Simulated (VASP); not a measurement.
ZrBr2:

```
Zr Br
1.0
     0.00000    3.40323    3.40323
     3.40323    0.00000    3.40323
     3.40323    3.40323    0.00000
Zr Br
1 2
Direct
  0.00000 0.00000 0.00000
  0.25000 0.25000 0.25000
  0.75000 0.75000 0.75000
```

The cell was built by a generator and needn't be a form met in nature.

```yaml
Program: VASP 6.6.1
Task: single point
Functional: PBE
Potentials_or_basis: VASP PAW PBE potentials, release 64 (Zr_sv, Br)
Cutoff: 520 eV
k_mesh: 7 × 7 × 7
Occupations: fermi-dirac, width 0.05 eV
Spin: no spin polarisation
```

On this cell: pressure -1.8 GPa; largest force zero by symmetry; band gap on the k mesh none (metal or under the smearing width).

The same run follows on a disturbed copy (atoms moved at random, drawn with an rms of 0.05 Å):

```
CELL_PARAMETERS angstrom
0.00000 3.40323 3.40323
3.40323 0.00000 3.40323
3.40323 3.40323 0.00000
ATOMIC_POSITIONS crystal
Zr 0.98057 0.00647 0.00757
Br 0.26033 0.23753 0.26101
Br 0.75963 0.75335 0.74412
```

Task: What changes?

Result: The energy (extrapolated to zero smearing) moves by +5.6 meV/atom; pressure -1.6 GPa; largest force 0.270 eV/Å; band gap on the k mesh none (metal or under the smearing width).

Forces on the atoms (eV/Å):
```
Zr  -0.103  0.134  0.138
Br   0.066 -0.258  0.048
Br   0.037  0.124 -0.186
```

Stress tensor (GPa, compression positive):
```
-1.67  0.11 -0.63
 0.11 -1.58  0.27
-0.63  0.27 -1.59
```

Cost: of two timed runs behind this (PBE single point; inputs of 3 atoms), the shorter needed 38 s of wall time and the longer 4.1 min, on one MPI rank of Intel Xeon Platinum 8259CL (Skylake/Cascade Lake). Launch command: `mpirun -np 1 vasp_std > vasp.out`. The hosts were shared with other jobs, which can slow a run.
